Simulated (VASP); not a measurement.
# TiRh (P4/mmm) in VASP: single point with r2SCAN

Aim: the single point of TiRh with r2SCAN.

Program: VASP 6.6.1. These are calculated values, not measurements. Logs are shortened: lines on timing, memory, paths and dates and some standing lists are left out, and cuts for length are marked.

### 1 Starting point

Symmetry: P4/mmm, No. 123, tetragonal system. Conventional cell: a = 2.949 Å, b = 2.949 Å, c = 3.384 Å, α = 90.00°, β = 90.00°, γ = 90.00°. Ti (site symmetry 4/mmm) has 8 Rh at 2.69 Å and 4 Ti at 2.95 Å as nearest neighbours. Rh (site symmetry 4/mmm) has 8 Ti at 2.69 Å and 4 Rh at 2.95 Å as nearest neighbours.

The cell comes from a database or a generator and needn't be the stable form of this composition.

### 2 Single point, r2SCAN

Contents of POSCAR:

```
TiRh
1.0
    2.9493966587      0.0000000000      0.0000000000
    0.0000000000      2.9493966587      0.0000000000
    0.0000000000      0.0000000000      3.3836585806
Ti Rh
1 1
Direct
    0.5000000000      0.5000000000      0.5000000000
    0.0000000000      0.0000000000      0.0000000000
```

Contents of INCAR.step1:

```
SYSTEM = TiRh
PREC = Accurate ; ENCUT = 520
ISMEAR = -1 ; SIGMA = 0.05
LREAL = .FALSE. ; LASPH = .TRUE.
NELM = 100 ; NBANDS = 20
GGA = PE ; ALGO = Normal
EDIFF = 1E-4 ; LWAVE = .TRUE.
LCHARG = .FALSE.
```

Contents of INCAR.step2:

```
SYSTEM = TiRh
PREC = Accurate ; ENCUT = 520
EDIFF = 1E-6 ; ISMEAR = -1
SIGMA = 0.05 ; LREAL = .FALSE.
LASPH = .TRUE. ; NELM = 100
ALGO = Normal ; ISIF = 2
LWAVE = .FALSE. ; LCHARG = .FALSE.
METAGGA = R2SCAN ; LMIXTAU = .TRUE.
NBANDS = 20 ; ISTART = 1
```

Contents of KPOINTS:

```
Automatic mesh
0
G
  14 14 12
  0 0 0
```

Potentials or basis: VASP PAW PBE potentials, release 64 (Ti_sv, Rh_pv).

On the command line:

```sh
$ cat potpaw_PBE.64/Ti_sv/POTCAR potpaw_PBE.64/Rh_pv/POTCAR > POTCAR
$ cp INCAR.step1 INCAR
$ mpirun -np 1 vasp_std > vasp.out
$ cp INCAR.step2 INCAR
$ mpirun -np 1 vasp_std > vasp.out
```

OUTCAR:

```text
SYSTEM = TiRh
   PREC = Accurate
   ENCUT = 520
   EDIFF = 1E-6
   ISMEAR = -1
   LREAL = .FALSE.
   LASPH = .TRUE.
   NELM = 100
   ISIF = 2
   METAGGA = R2SCAN
   ISTART = 1

 ion  position               nearest neighbor table
   1  0.500  0.500  0.500-   2 2.69   2 2.69   2 2.69   2 2.69   2 2.69   2 2.69   2 2.69   2 2.69

   2  0.000  0.000  0.000-   1 2.69   1 2.69   1 2.69   1 2.69   1 2.69   1 2.69   1 2.69   1 2.69

  LATTYP: Found a simple tetragonal cell.
 ALAT       =     2.9493966587
 C/A-ratio  =     1.1472375445

  Lattice vectors:

 A1 = (   2.9493966587,   0.0000000000,   0.0000000000)
 A2 = (   0.0000000000,   2.9493966587,   0.0000000000)
 A3 = (   0.0000000000,   0.0000000000,   3.3836585806)

Analysis of symmetry for initial positions (statically):
=====================================================================
 Subroutine PRICEL returns:
 Original cell was already a primitive cell.

 Routine SETGRP: Setting up the symmetry group for a
 simple tetragonal supercell.

 Subroutine GETGRP returns: Found 16 space group operations
 (whereof 16 operations were pure point group operations)
 out of a pool of 16 trial point group operations.

The static configuration has the point symmetry D_4h.

Analysis of symmetry for dynamics (positions and initial velocities):
=====================================================================
 Subroutine PRICEL returns:
 Original cell was already a primitive cell.

 Routine SETGRP: Setting up the symmetry group for a
 simple tetragonal supercell.

 Subroutine GETGRP returns: Found 16 space group operations
 (whereof 16 operations were pure point group operations)
 out of a pool of 16 trial point group operations.

The dynamic configuration has the point symmetry D_4h.

 Subroutine INISYM returns: Found 16 space group operations
 (whereof 16 operations are pure point group operations),
 and found     1 'primitive' translations

----------------------------------------------------------------------------------------

                                     Primitive cell

  volume of cell :      29.4342

  direct lattice vectors                    reciprocal lattice vectors
     2.949396659  0.000000000  0.000000000     0.339052395  0.000000000  0.000000000
     0.000000000  2.949396659  0.000000000     0.000000000  0.339052395  0.000000000
     0.000000000  0.000000000  3.383658581     0.000000000  0.000000000  0.295538092

  length of vectors
     2.949396659  2.949396659  3.383658581     0.339052395  0.339052395  0.295538092

  position of ions in fractional coordinates (direct lattice)
     0.500000000  0.500000000  0.500000000
     0.000000000  0.000000000  0.000000000

  ion indices of the primitive-cell ions
   primitive index   ion index
                 1           1
                 2           2

----------------------------------------------------------------------------------------

 KPOINTS: Automatic mesh

Automatic generation of k-mesh.
 Grid dimensions read from file:
 generate k-points for:   14   14   12

 Generating k-lattice:

  Cartesian coordinates                     Fractional coordinates (reciprocal lattice)
     0.024218028  0.000000000  0.000000000     0.071428571  0.000000000  0.000000000
     0.000000000  0.024218028  0.000000000     0.000000000  0.071428571  0.000000000
     0.000000000  0.000000000  0.024628174     0.000000000  0.000000000  0.083333333

  Length of vectors
     0.024218028  0.024218028  0.024628174

  Shift w.r.t. Gamma in fractional coordinates (k-lattice)
     0.000000000  0.000000000  0.000000000

 Subroutine IBZKPT returns following result:
 ===========================================

 Found    252 irreducible k-points:

 Following reciprocal coordinates:
            Coordinates               Weight
  0.000000  0.000000  0.000000      1.000000
  0.071429  0.000000  0.000000      4.000000
  0.142857  0.000000  0.000000      4.000000
  0.214286  0.000000  0.000000      4.000000
  0.285714  0.000000  0.000000      4.000000
  0.357143  0.000000  0.000000      4.000000
[... 16 lines left out ...]
  0.285714  0.214286  0.000000      8.000000
  0.357143  0.214286  0.000000      8.000000
 [... further k-points ...]
   k-points           NKPTS =    252   k-points in BZ     NKDIM =    252   number of bands    NBANDS=     20
   number of dos      NEDOS =    301   number of ions     NIONS =      2
   total plane-waves  NPLWV =  16128
   dimension x,y,z NGX =    24 NGY =   24 NGZ =   28
   dimension x,y,z NGXF=    48 NGYF=   48 NGZF=   56
   ions per type =               1   1
   NGX,Y,Z   is equivalent  to a cutoff of  13.53, 13.53, 13.76 a.u.
   NGXF,Y,Z  is equivalent  to a cutoff of  27.06, 27.06, 27.51 a.u.
 SYSTEM =  TiRh
   PREC   = accura    normal or accurate (medium, high low for compatibility)
   ISTART =      1    job   : 0-new  1-cont  2-samecut
   ICHARG =      0    charge: 1-file 2-atom 10-const
   ISPIN  =      1    spin polarized calculation?
   LNONCOLLINEAR =      F non collinear calculations
   LSORBIT =      F    spin-orbit coupling
   LASPH  =      T    aspherical Exc in radial PAW
   ENCUT  =  520.0 eV  38.22 Ry    6.18 a.u.   5.48  5.48  6.29*2*pi/ulx,y,z
   NELM   =    100;   NELMIN=  2; NELMDL=  0     # of ELM steps
   EDIFF  = 0.1E-05   stopping-criterion for ELM
   LREAL  =      F    real-space projection
   EDIFFG = 0.1E-04   stopping-criterion for IOM
   NSW    =      0    number of steps for IOM
   IBRION =     -1    ionic relax: 0-MD 1-quasi-New 2-CG
   NFREE  =      0    steps in history (QN), initial steepest desc. (CG)
   ISIF   =      2    stress and relaxation
   ISYM   =      2    0-nonsym 1-usesym 2-fastsym
   POTIM  = 0.5000    time-step for ionic-motion
   TEBEG  =    0.0;   TEEND  =   0.0 temperature during run
   PSTRESS=    0.0 pullay stress
   NELECT =      27.0000    total number of electrons
   NUPDOWN=      -1.0000    fix difference up-down
   EMIN   =  10.00;   EMAX   =-10.00  energy-range for DOS
   EFERMI =   0.00;   METHOD = LEGACY
   ISMEAR =    -1;   SIGMA  =   0.05  broadening in eV -4-tet -1-fermi 0-gaus
   EFERMI_NEDOS =   21; number of points for ismear=-14 and -15
   IALGO  =     38    algorithm
   IMIX   =      4    mixing-type and parameters
     AMIX     =   0.40;   BMIX     =  1.00
     AMIX_MAG =   1.60;   BMIX_MAG =  1.00
  volume/ion in A,a.u.               =      14.72        99.32
  Fermi-wavevector in a.u.,A,eV,Ry     =   1.590664  3.005919 34.425624  2.530212
  Thomas-Fermi vector in A             =   2.689324
   LORBIT       =      0    0 simple, 1 ext, 2 COOP (PROOUT), +10 PAW based schemes
   METAGGA = R2SCAN    functional components
   LHFCALC =     F    Hartree Fock is set to
   AEXX    =    0.0000 exact exchange contribution
   IVDW    =     0    specifies the selected vdW correction
   LEPSILON=     F    determine dielectric tensor
   LRPA    =     F    only Hartree local field effects (RPA)
 non-spin polarized calculation
  energy-cutoff  :      520.00
  volume of cell :       29.43
 maximum number of plane-waves:       813
 NGX is ok and might be reduce to    24
   NGX = 11   NGY = 11   NGZ = 13

 number of electron      27.0000002 magnetization

 Free energy of the ion-electron system (eV)
  ---------------------------------------------------
  ext. energy  EPLUGINS =         0.00000000
  ---------------------------------------------------
  free energy    TOTEN  =       -38.69380395 eV

  energy without entropy =      -38.67140776  energy(sigma->0) =      -38.68260585

 E-fermi :  10.9475     XC(G=0): -14.0534

 val. band max:       10.9470210644   @ k =   0.4286   0.1429   0.0833
 cond. band min:      10.9592836016   @ k =   0.4286   0.0714   0.2500
 fundamental gap:      0.0122625372
 Fermi energy:        10.9474913958

 k-point     1 :       0.0000    0.0000    0.0000
  band No.  band energies     occupation
      1     -48.9358      2.00000
      2     -37.3395      2.00000
      3     -37.2924      2.00000
      4     -37.2924      2.00000
      5     -24.0801      2.00000
      6     -23.9591      2.00000
[... 12 lines left out ...]
     19      17.3643      0.00000
     20      21.6727      0.00000

 k-point     2 :       0.0714    0.0000    0.0000
  band No.  band energies     occupation
      1     -48.9342      2.00000
      2     -37.3384      2.00000
      3     -37.3004      2.00000
      4     -37.2915      2.00000
      5     -24.0794      2.00000
      6     -23.9764      2.00000
[... 12 lines left out ...]
     19      17.8104      0.00000
     20      21.1667      0.00000

 k-point     3 :       0.1429    0.0000    0.0000
  band No.  band energies     occupation
      1     -48.9295      2.00000
      2     -37.3355      2.00000
      3     -37.3231      2.00000
      4     -37.2892      2.00000
      5     -24.0776      2.00000
      6     -24.0246      2.00000
[... 12 lines left out ...]
     19      18.8633      0.00000
     20      19.9563      0.00000

 k-point     4 :       0.2143    0.0000    0.0000
  band No.  band energies     occupation
      1     -48.9229      2.00000
      2     -37.3556      2.00000
      3     -37.3313      2.00000
      4     -37.2859      2.00000
      5     -24.0938      2.00000
      6     -24.0750      2.00000
[... 12 lines left out ...]
     19      18.4988      0.00000
     20      20.2014      0.00000

 k-point     5 :       0.2857    0.0000    0.0000
  band No.  band energies     occupation
      1     -48.9155      2.00000
      2     -37.3916      2.00000
      3     -37.3266      2.00000
      4     -37.2822      2.00000
      5     -24.1699      2.00000
      6     -24.0721      2.00000
[... 12 lines left out ...]
     19      17.0820      0.00000
     20      21.6854      0.00000
[... 353 lines left out ...]
      6     -24.0597      2.00000
[... 12 lines left out ...]
     19      14.9827      0.00000
     20      25.6731      0.00000

 k-point    22 :       0.2143    0.2143    0.0000
  band No.  band energies     occupation
      1     -48.9093      2.00000
      2     -37.3529      2.00000
      3     -37.3485      2.00000
      4     -37.3237      2.00000
      5     -24.0896      2.00000
      6     -24.0684      2.00000
[... 12 lines left out ...]
     19      19.1607      0.00000
     20      21.0919      0.00000

 k-point    23 :       0.2857    0.2143    0.0000
  band No.  band energies     occupation
      1     -48.9015      2.00000
      2     -37.3877      2.00000
      3     -37.3478      2.00000
      4     -37.3194      2.00000
      5     -24.1525      2.00000
      6     -24.0692      2.00000
[... 12 lines left out ...]
     19      17.9459      0.00000
     20      21.6170      0.00000

 k-point    24 :       0.3571    0.2143    0.0000
  band No.  band energies     occupation
      1     -48.8945      2.00000
      2     -37.4206      2.00000
      3     -37.3453      2.00000
      4     -37.3155      2.00000
      5     -24.2160      2.00000
      6     -24.0626      2.00000
[... 12 lines left out ...]
     19      16.5344      0.00000
     20      22.5291      0.00000

 [... further k-points ...]
[... 5 lines left out ...]
  --------------------------------------------------------------------------------------
  -------------------------------------------------------------------------------------
  Total        0.1556633      0.1556633      0.1776678      0.0000000      0.0000000      0.0000000
  in kB        8.4731333      8.4731333      9.6708877      0.0000000      0.0000000      0.0000000
  external PRESSURE =       8.8723848 kB  Pullay stress =       0.0000000 kB

 VOLUME and BASIS-vectors are now :
 -----------------------------------------------------------------------------
  energy-cutoff  :      520.00
  volume of cell :       29.43
      direct lattice vectors                 reciprocal lattice vectors
     2.949396659  0.000000000  0.000000000     0.339052395  0.000000000  0.000000000
     0.000000000  2.949396659  0.000000000     0.000000000  0.339052395  0.000000000
     0.000000000  0.000000000  3.383658581     0.000000000  0.000000000  0.295538092

 POSITION                                       TOTAL-FORCE (eV/Angst)
 -----------------------------------------------------------------------------------
      1.47470      1.47470      1.69183         0.000000      0.000000      0.000000
      0.00000      0.00000      0.00000         0.000000      0.000000      0.000000
 -----------------------------------------------------------------------------------
    total drift:                                0.000000      0.000000     -0.000000

  FREE ENERGIE OF THE ION-ELECTRON SYSTEM (eV)
  ---------------------------------------------------
  free  energy   TOTEN  =       -38.6938039516 eV

  energy  without entropy=      -38.6714077556  energy(sigma->0) =      -38.68260585
```

Run time: 4.7 min. Hardware: 1 thread of AMD EPYC 9R45 (Zen 5), shared host; peak memory 0.24 GiB.

Results:

| Property | Result |
| --- | --- |
| Free energy | -38.6938 eV |
| Pressure | 0.9 GPa |
| Band gap on the k mesh | none (metal or under the smearing width) |

Levels at points of the mesh, in eV from the Fermi level:
```tsv
k point	band 10	band 11	band 12	band 13	band 14	band 15	band 16	band 17
(0.00, 0.00, 0.00)	-5.39	-2.63	-2.63	-1.81	0.29	1.41	2.71	2.79
(0.50, 0.00, 0.00)	-3.40	-3.37	-2.63	-1.84	-0.89	-0.31	0.74	1.42
(0.50, 0.50, 0.00)	-4.54	-4.54	-0.31	0.87	1.51	1.51	2.29	2.99
(0.00, 0.00, 0.50)	-4.15	-2.41	-2.41	-1.45	-1.32	-0.71	0.92	0.92
(0.50, 0.00, 0.50)	-3.45	-3.27	-1.56	0.25	0.43	0.46	0.77	2.72
(0.50, 0.50, 0.50)	-4.17	-2.23	-1.63	-1.63	-1.13	-0.29	2.44	3.10
```

Caveat: the PAW data sets were made with another functional, which shifts forces and pressure a little.
